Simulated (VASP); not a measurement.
Given:

```
SrSe
1.0
    0.00000     3.15121     3.15121
    3.15121     0.00000     3.15121
    3.15121     3.15121     0.00000
Sr Se
1 1
Direct
  0.00000   0.00000   0.00000
  0.50000   0.50000   0.50000
```

Method: PBE GGA, VASP's PBE PAW potentials (set 64) (plane waves; VASP). Run with 520 eV cut-off, Gaussian smearing of 0.050 eV, potentials Sr_sv Se.

Problem. Give the energies of bands 6 to 11 at the high-symmetry points, in eV from the valence-band maximum.

Solution. 
| band | Γ | X | U | L | W |
|---|---|---|---|---|---|
| 6 | 0.00 | -1.64 | -1.51 | -2.60 | -1.35 |
| 7 | 0.00 | -0.57 | -1.48 | -1.05 | -1.30 |
| 8 | 0.00 | -0.57 | -0.84 | -1.05 | -1.30 |
| 9 | 2.86 | 2.23 | 3.43 | 4.65 | 4.54 |
| 10 | 4.00 | 5.14 | 6.21 | 5.93 | 4.54 |
| 11 | 4.00 | 5.83 | 6.27 | 6.30 | 5.80 |

The gap is indirect, 2.23 eV, from the valence maximum at Γ to the conduction minimum at X.

The compound is SrSe in the rock salt structure. It was relaxed first.
